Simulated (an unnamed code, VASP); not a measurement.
# Ge21H20 (Ge wire along [100], 21 atoms a period, H-terminated) in two plane-wave programs, part 2 of 2

Wanted: the spread between two codes on one cell, functional and k mesh. Of the first pair: The structure shown is the start of the unnamed-code relaxation below; VASP solves that cell, so the two are compared at the walk's first step.

VASP 6.6.1 and the unnamed code.

So far. Step 4 (Comparison): The forces differ by 12 meV/Å r.m.s., which is 12.7 % of the r.m.s. force of 0.091 eV/Å (both taken over all components). Step 5 (unnamed code: relaxation, PBE): This is the run of step 2 again, met here at its other cell.

**6. VASP: single point, PBE, relaxed atoms in a fixed cell, pair 2**

Level of this step: PBE; plane waves and PAW (Ge_d, H) (VASP).

The same cell, functional, mesh and smearing now go to VASP, with its own data sets.

Input file INCAR:

```
SYSTEM = Ge21H20
PREC = Accurate
ENCUT = 500
EDIFF = 1E-06
NELM = 120
ISMEAR = -1
SIGMA = 0.05
LREAL = Auto
ALGO = Normal
GGA = PE
NBANDS = 192
LORBIT = 11
LWAVE = .FALSE.
LCHARG = .FALSE.
ISIF = 2
LASPH = .TRUE.
GGA_COMPAT = .FALSE.
EFERMI = MIDGAP
KPAR = 4
```

Input file POSCAR:

```
Ge21H20
1.0
   17.2410000000      0.0000000000      0.0000000000
    0.0000000000     17.2410000000      0.0000000000
    0.0000000000      0.0000000000      5.6154622555
Ge H
21 20
Direct
    0.3335051927      0.3335051927      0.9966541795
    0.3335051927      0.6665141125      0.0033458205
    0.5000096526      0.5000096526      0.0000000000
    0.6665141125      0.3335051927      0.0033458205
    0.6665141125      0.6665141125      0.9966541795
    0.2510626617      0.5897597559      0.2689590117
    0.4166237955      0.4166237955      0.2485762179
    0.4102595493      0.7489566435      0.2689590117
    0.5897597559      0.2510626617      0.2689590117
    0.5833955096      0.5833955096      0.2485762179
    0.7489566435      0.4102595493      0.2689590117
    0.3326236270      0.5000096526      0.5000000000
    0.5000096526      0.3326236270      0.5000000000
    0.5000096526      0.6673956782      0.5000000000
    0.6673956782      0.5000096526      0.5000000000
    0.2510626617      0.4102595493      0.7310409883
    0.4102595493      0.2510626617      0.7310409883
    0.4166237955      0.5833955096      0.7514237821
    0.5833955096      0.4166237955      0.7514237821
    0.5897597559      0.7489566435      0.7310409883
    0.7489566435      0.5897597559      0.7310409883
    0.1859531292      0.5465652187      0.1342619020
    0.4534540864      0.8140661760      0.1342619020
    0.5465652187      0.1859531292      0.1342619020
    0.8140661760      0.4534540864      0.1342619020
    0.2821473748      0.2821473748      0.1605031592
    0.7178719304      0.7178719304      0.1605031592
    0.2115412553      0.6452136214      0.4490981416
    0.3548056837      0.7884780499      0.4490981416
    0.6452136214      0.2115412553      0.4490981416
    0.7884780499      0.3548056837      0.4490981416
    0.2115412553      0.3548056837      0.5509018584
    0.3548056837      0.2115412553      0.5509018584
    0.6452136214      0.7884780499      0.5509018584
    0.7884780499      0.6452136214      0.5509018584
    0.2821473748      0.7178719304      0.8394968408
    0.7178719304      0.2821473748      0.8394968408
    0.1859531292      0.4534540864      0.8657380980
    0.4534540864      0.1859531292      0.8657380980
    0.5465652187      0.8140661760      0.8657380980
    0.8140661760      0.5465652187      0.8657380980
```

Input file KPOINTS:

```
Automatic mesh
0
Gamma
1 1 11
0 0 0
```

Potentials, in the order of the species: Ge_d and H (PBE family, release 64).

Run with:

```console
mpirun -np 8 vasp_std
```

Numbers of over 12 decimals in the logs are rounded to 6 here.

Output:

```text
[banner, memory and clock lines left out]
running    8 mpi-ranks, on    1 nodes
[...]
[... a notice as in an earlier step ...]

 LDA part: xc-table for (Slater+PW92), standard interpolation
 POSCAR, INCAR and KPOINTS ok, starting setup
[...]
entering main loop
       N       E                     dE             d eps       ncg     rms          rms(c)
DAV:   1     0.357316062825E+04    0.35732E+04   -0.14585E+05  2880   0.254E+03
DAV:   2     0.561451731577E+03   -0.30117E+04   -0.29042E+04  2824   0.656E+02
DAV:   3    -0.991706687061E+02   -0.66062E+03   -0.64526E+03  3136   0.229E+02
DAV:   4    -0.161256958348E+03   -0.62086E+02   -0.61664E+02  2688   0.790E+01
[...]
DAV:  24    -0.158145662835E+03   -0.63376E-05   -0.11266E-06  1704   0.959E-03    0.106E-03
DAV:  25    -0.158145663868E+03   -0.10336E-05   -0.27630E-07  1728   0.152E-02    0.311E-04
DAV:  26    -0.158145664610E+03   -0.74161E-06   -0.33685E-07  1552   0.534E-03
   1 F= -.15814566E+03 E0= -.15814566E+03  d E =-.127881E-10
```

Parts of OUTCAR (step 6):

```text
  Total       -1.0517514     -1.0517514      3.1651047      0.0000000      0.0000000      0.0000000
  in kB       -1.0095162     -1.0095162      3.0380033      0.0000000      0.0000000      0.0000000
  external PRESSURE =       0.3396570 kB  Pullay stress =       0.0000000 kB

 POSITION                                       TOTAL-FORCE (eV/Angst)
 -----------------------------------------------------------------------------------
      5.74996      5.74996      5.59667        -0.021821     -0.021821      0.007012
      5.74996     11.49137      0.01879        -0.021821      0.021821     -0.007012
      8.62067      8.62067      0.00000         0.000000     -0.000000      0.000000
     11.49137      5.74996      0.01879         0.021821     -0.021821     -0.007012
     11.49137     11.49137      5.59667         0.021821      0.021821      0.007012
      4.32857     10.16805      1.51033        -0.033866     -0.000604      0.006077
      7.18301      7.18301      1.39587        -0.003985     -0.003985     -0.008371
      7.07328     12.91276      1.51033         0.000604      0.033866      0.006077
     10.16805      4.32857      1.51033        -0.000604     -0.033866      0.006077
     10.05832     10.05832      1.39587         0.003985      0.003985     -0.008371
     12.91276      7.07328      1.51033         0.033866      0.000604      0.006077
      5.73476      8.62067      2.80773         0.001610     -0.000000     -0.000000
      8.62067      5.73476      2.80773         0.000000      0.001610     -0.000000
      8.62067     11.50657      2.80773         0.000000     -0.001610     -0.000000
[...]
-----------------------------------------------------------------------------------
    total drift:                               -0.000056     -0.000056      0.000001

  FREE ENERGIE OF THE ION-ELECTRON SYSTEM (eV)
  ---------------------------------------------------
  free  energy   TOTEN  =      -158.1456646099 eV

  energy  without entropy=     -158.1456646099  energy(sigma->0) =     -158.14566461

[... 1 part as in an earlier step ...]

[... 2 further parts left out ...]
[key lines of the parts left out:]
E-fermi :  -1.2724
```

**7. Side by side**

What differs besides the data sets and the points named for the pairs above, as far as they apply: the cutoff is 420 eV in the unnamed code and 500 eV in VASP (PREC = Accurate, projectors in real space). Total energies have different zeros and are not compared.

Compared:

```
              quantity  unnamed  VASP  difference
        pressure (GPa)    0.13   0.03       +0.10
gap on the k mesh (eV)   2.554  2.558      -0.005
```

The largest component of a force difference here is 31 meV/Å. A gap on the mesh is an upper bound, since the band edges may lie between its points.

**8. The unnamed code: relaxation, PBE**

The two programs are compared at the cell with which this relaxation starts, whose forces are those of its first step. The cell compared in this pair holds 1824.08 Å³, against 1669.21 Å³ for the pair before.

The structure compared here is the start of the unnamed-code relaxation; VASP solves that cell, so the two are compared at the walk's first step.

Input file input.yaml:

```yaml
crystal:
  lattice:
    - [17.241, 0.0, 0.0]
    - [0.0, 17.241, 0.0]
    - [0.0, 0.0, 6.1364845267]
  atoms:
    - { symbol: Ge, position: [0.335377406, 0.335377406, 0.994734413] }
    - { symbol: Ge, position: [0.335377406, 0.664641899, 0.005265587] }
    - { symbol: Ge, position: [0.500009653, 0.500009653, 0.0] }
    - { symbol: Ge, position: [0.664641899, 0.335377406, 0.005265587] }
    - { symbol: Ge, position: [0.664641899, 0.664641899, 0.994734413] }
    - { symbol: H, position: [0.189139673, 0.543647224, 0.141007395] }
    - { symbol: H, position: [0.456372081, 0.810879632, 0.141007395] }
    - { symbol: H, position: [0.543647224, 0.189139673, 0.141007395] }
    - { symbol: H, position: [0.810879632, 0.456372081, 0.141007395] }
    - { symbol: H, position: [0.282749584, 0.282749584, 0.146344972] }
    - { symbol: H, position: [0.717269721, 0.717269721, 0.146344972] }
    - { symbol: Ge, position: [0.253765969, 0.588503444, 0.268796541] }
    - { symbol: Ge, position: [0.417351813, 0.417351813, 0.248259029] }
    - { symbol: Ge, position: [0.411515861, 0.746253336, 0.268796541] }
    - { symbol: Ge, position: [0.588503444, 0.253765969, 0.268796541] }
    - { symbol: Ge, position: [0.582667492, 0.582667492, 0.248259029] }
    - { symbol: Ge, position: [0.746253336, 0.411515861, 0.268796541] }
    - { symbol: H, position: [0.213406754, 0.645850425, 0.436216754] }
    - { symbol: H, position: [0.354168881, 0.786612551, 0.436216754] }
    - { symbol: H, position: [0.645850425, 0.213406754, 0.436216754] }
    - { symbol: H, position: [0.786612551, 0.354168881, 0.436216754] }
    - { symbol: Ge, position: [0.334624322, 0.500009653, 0.5] }
    - { symbol: Ge, position: [0.500009653, 0.334624322, 0.5] }
    - { symbol: Ge, position: [0.500009653, 0.665394983, 0.5] }
    - { symbol: Ge, position: [0.665394983, 0.500009653, 0.5] }
    - { symbol: H, position: [0.213406754, 0.354168881, 0.563783246] }
    - { symbol: H, position: [0.354168881, 0.213406754, 0.563783246] }
    - { symbol: H, position: [0.645850425, 0.786612551, 0.563783246] }
    - { symbol: H, position: [0.786612551, 0.645850425, 0.563783246] }
    - { symbol: Ge, position: [0.253765969, 0.411515861, 0.731203459] }
    - { symbol: Ge, position: [0.411515861, 0.253765969, 0.731203459] }
    - { symbol: Ge, position: [0.417351813, 0.582667492, 0.751740971] }
    - { symbol: Ge, position: [0.582667492, 0.417351813, 0.751740971] }
    - { symbol: Ge, position: [0.588503444, 0.746253336, 0.731203459] }
    - { symbol: Ge, position: [0.746253336, 0.588503444, 0.731203459] }
    - { symbol: H, position: [0.282749584, 0.717269721, 0.853655028] }
    - { symbol: H, position: [0.717269721, 0.282749584, 0.853655028] }
    - { symbol: H, position: [0.189139673, 0.456372081, 0.858992605] }
    - { symbol: H, position: [0.456372081, 0.189139673, 0.858992605] }
    - { symbol: H, position: [0.543647224, 0.810879632, 0.858992605] }
    - { symbol: H, position: [0.810879632, 0.543647224, 0.858992605] }
kpoints:
  mp_grid: { grid: [1, 1, 10] }
  band_path: { path: ["Γ", Z], npoints: 90 }
scf:
  occupations: { method: fermi_dirac, width: 0.05 }
hamiltonian:
  xc: pbe
  pseudopotentials: { kind: paw, paw: { folder: soft_1 } }
relax:
  max_steps: 40
  f_tol: 0.02
output:
  stress: true
```

Run with:

```console
dft run input.yaml --threads 4 --pin off --max-ram 16384MiB --backend cpu --events-out ev --progress --plain --runs-dir out
```

Output:

```text
[...]
Crystal: 41 atoms, lattice volume = 1824.083 Å³
Basis set: ecut = 420 eV, 35685 PW (Γ), exchange–correlation on 240×240×90 points (8 copies of the dense FFT grid, shifted against one another)
Bands: 198, of which v1, the nominal top of the filled ones, is band 157 counted from 1 (156 counted from 0)
Symmetry: 8 space group operations
[...]
k-points: 6 of 10
[...]
- { symbol: H, position: [0.217246, 0.647361, 0.413295] }
    - { symbol: H, position: [0.352658, 0.782773, 0.413295] }
[...]
- { symbol: Ge, position: [0.418771, 0.581248, 0.751440] }
    - { symbol: Ge, position: [0.581248, 0.418771, 0.751440] }
    - { symbol: Ge, position: [0.586432, 0.741444, 0.731661] }
    - { symbol: Ge, position: [0.741444, 0.586432, 0.731661] }
[...]
- { symbol: H, position: [0.194749, 0.461362, 0.847003] }
    - { symbol: H, position: [0.461362, 0.194749, 0.847003] }
    - { symbol: H, position: [0.538658, 0.805270, 0.847003] }
    - { symbol: H, position: [0.805270, 0.538658, 0.847003] }
```

Run time: 24 min. Hardware: 4 threads of Arm Neoverse V1, shared host; peak memory 12 GiB.

**9. VASP: single point, PBE, start cell, pair 3**

The same cell, functional, mesh and smearing now go to VASP, with its own data sets.

Changes to INCAR since step 6:

```diff
@@ -2,3 +2,3 @@
 PREC = Accurate
-ENCUT = 500
+ENCUT = 410
 EDIFF = 1E-06
```

Input file POSCAR:

```
Ge21H20
1.0
   17.2410000000      0.0000000000      0.0000000000
    0.0000000000     17.2410000000      0.0000000000
    0.0000000000      0.0000000000      6.1364845267
Ge H
21 20
Direct
    0.3353774143      0.3353774143      0.9947343587
    0.3353774143      0.6646419001      0.0052655555
    0.5000096282      0.5000096282      0.0000000000
    0.6646419001      0.3353774143      0.0052655555
    0.6646419001      0.6646419001      0.9947343587
    0.2537659649      0.5885034511      0.2687965712
    0.4173518357      0.4173518357      0.2482590795
    0.4115158633      0.7462533496      0.2687965712
    0.5885034511      0.2537659649      0.2687965712
    0.5826674787      0.5826674787      0.2482590795
    0.7462533496      0.4115158633      0.2687965712
    0.3346243257      0.5000096282      0.4999999571
    0.5000096282      0.3346243257      0.4999999571
    0.5000096282      0.6653949887      0.4999999571
    0.6653949887      0.5000096282      0.4999999571
    0.2537659649      0.4115158633      0.7312035059
    0.4115158633      0.2537659649      0.7312035059
    0.4173518357      0.5826674787      0.7517409976
    0.5826674787      0.4173518357      0.7517409976
    0.5885034511      0.7462533496      0.7312035059
    0.7462533496      0.5885034511      0.7312035059
    0.1891396671      0.5436472362      0.1410074443
    0.4563720782      0.8108796474      0.1410074443
    0.5436472362      0.1891396671      0.1410074443
    0.8108796474      0.4563720782      0.1410074443
    0.2827496085      0.2827496085      0.1463450280
    0.7172697059      0.7172697059      0.1463450280
    0.2134067629      0.6458504147      0.4362166951
    0.3541688997      0.7866125515      0.4362166951
    0.6458504147      0.2134067629      0.4362166951
    0.7866125515      0.3541688997      0.4362166951
    0.2134067629      0.3541688997      0.5637832190
    0.3541688997      0.2134067629      0.5637832190
    0.6458504147      0.7866125515      0.5637832190
    0.7866125515      0.6458504147      0.5637832190
    0.2827496085      0.7172697059      0.8536550491
    0.7172697059      0.2827496085      0.8536550491
    0.1891396671      0.4563720782      0.8589926329
    0.4563720782      0.1891396671      0.8589926329
    0.5436472362      0.8108796474      0.8589926329
    0.8108796474      0.5436472362      0.8589926329
```

Input file KPOINTS:

```
Automatic mesh
0
Gamma
1 1 10
0 0 0
```

Run with:

```console
mpirun -np 8 vasp_std
```

Output:

```text
[... set-up lines as in an earlier step ...]
 entering main loop
       N       E                     dE             d eps       ncg     rms          rms(c)
DAV:   1     0.324031648216E+04    0.32403E+04   -0.13434E+05  2648   0.221E+03
DAV:   2     0.430555374878E+03   -0.28098E+04   -0.27193E+04  2976   0.537E+02
DAV:   3    -0.114845445905E+03   -0.54540E+03   -0.53363E+03  3192   0.211E+02
DAV:   4    -0.160834064520E+03   -0.45989E+02   -0.45675E+02  2664   0.680E+01
[...]
DAV:  23    -0.157467837478E+03   -0.54255E-05   -0.89368E-07  1544   0.120E-02    0.502E-04
DAV:  24    -0.157467838951E+03   -0.14729E-05   -0.48938E-07  1648   0.575E-03    0.419E-04
DAV:  25    -0.157467839143E+03   -0.19216E-06   -0.31064E-07  1536   0.308E-03
   1 F= -.15746784E+03 E0= -.15746784E+03  d E =-.539955E-09
```

OUTCAR, selected parts (step 9):

```text
  Total      -10.3075695    -10.3075695    -25.8149003      0.0000000      0.0000000      0.0000000
  in kB       -9.0536209     -9.0536209    -22.6744357      0.0000000      0.0000000      0.0000000
  external PRESSURE =     -13.5938925 kB  Pullay stress =       0.0000000 kB

 POSITION                                       TOTAL-FORCE (eV/Angst)
 -----------------------------------------------------------------------------------
      5.78224      5.78224      6.10417        -0.066638     -0.066638     -0.069427
      5.78224     11.45909      0.03231        -0.066638      0.066638      0.069427
      8.62067      8.62067      0.00000         0.000000      0.000000     -0.000000
     11.45909      5.78224      0.03231         0.066638     -0.066638      0.069427
     11.45909     11.45909      6.10417         0.066638      0.066638     -0.069427
      4.37518     10.14639      1.64947        -0.119310      0.152268      0.099958
      7.19556      7.19556      1.52344         0.009533      0.009533      0.005126
      7.09494     12.86615      1.64947        -0.152268      0.119310      0.099958
     10.14639      4.37518      1.64947         0.152268     -0.119310      0.099958
     10.04577     10.04577      1.52344        -0.009533     -0.009533      0.005126
     12.86615      7.09494      1.64947         0.119310     -0.152268      0.099958
      5.76926      8.62067      3.06824        -0.001845      0.000000     -0.000000
      8.62067      5.76926      3.06824         0.000000     -0.001845     -0.000000
      8.62067     11.47208      3.06824         0.000000      0.001845     -0.000000
[...]
-----------------------------------------------------------------------------------
    total drift:                                0.001069      0.001069      0.002376

  FREE ENERGIE OF THE ION-ELECTRON SYSTEM (eV)
  ---------------------------------------------------
  free  energy   TOTEN  =      -157.4678391428 eV

  energy  without entropy=     -157.4678391422  energy(sigma->0) =     -157.46783914

[... 1 part as in an earlier step ...]

[... 2 further parts left out ...]
[key lines of the parts left out:]
E-fermi :  -1.7936
```

**10. Side by side**

Forces on 10 of the 41 atoms, those with the largest forces and the largest differences (eV/Å; atoms numbered as in POSCAR):

| atom | unnamed code x, y, z | VASP x, y, z |
| --- | --- | --- |
| Ge6 | -0.099, 0.149, 0.099 | -0.119, 0.152, 0.100 |
| Ge8 | -0.149, 0.099, 0.099 | -0.152, 0.119, 0.100 |
| Ge11 | 0.099, -0.149, 0.099 | 0.119, -0.152, 0.100 |
| H28 | 0.166, -0.232, -0.422 | 0.174, -0.242, -0.433 |
| H29 | 0.232, -0.166, -0.422 | 0.242, -0.174, -0.433 |
| H30 | -0.232, 0.166, -0.422 | -0.242, 0.174, -0.433 |
| H31 | -0.166, 0.232, -0.422 | -0.174, 0.242, -0.433 |
| H32 | 0.166, 0.232, 0.422 | 0.174, 0.242, 0.433 |
| H34 | -0.232, -0.166, 0.422 | -0.242, -0.174, 0.433 |
| H35 | -0.166, -0.232, 0.422 | -0.174, -0.242, 0.433 |

The forces differ by 9.4 meV/Å r.m.s., which is 5.1 % of the r.m.s. force of 0.184 eV/Å (both taken over all components).

**11. Summary of results**

| Property | Result |
| --- | --- |
| r.m.s. force difference (single point, PBE, start cell, pair 1) | 12 meV/Å |
| r.m.s. force difference (single point, PBE, relaxed atoms in a fixed cell, pair 2) | 14 meV/Å |
| r.m.s. force difference (single point, PBE, start cell, pair 3) | 9.4 meV/Å |

**Reading.** The r.m.s. force difference is 14 meV/Å (single point, PBE, relaxed atoms in a fixed cell, pair 2), beyond the 12 meV/Å picked in this series as the mark of a large difference. What causes the difference of the single point, PBE, relaxed atoms in a fixed cell, pair 2 pair stays open here. VASP runs on this material, other cells and data sets included, that failed, so that no pair exists: single point, PBE (timeout). How closely two codes agree says nothing of how well the functional describes the real material.

[Lines on the potential files, build, host, timing and source positions are cut from VASP's logs without a mark.]

[Logs are printed without paths, hosts, clocks, repeated set-up lines and the standing remarks that a program may print on its own settings, such as how far it seeks lower states.]

[Hosts, paths, dates, database ids (printed as entryN), source tags and the programs' standing remarks are cut or masked in the printed files.]

[VASP runs that did not converge can be left out without a line of their own.]
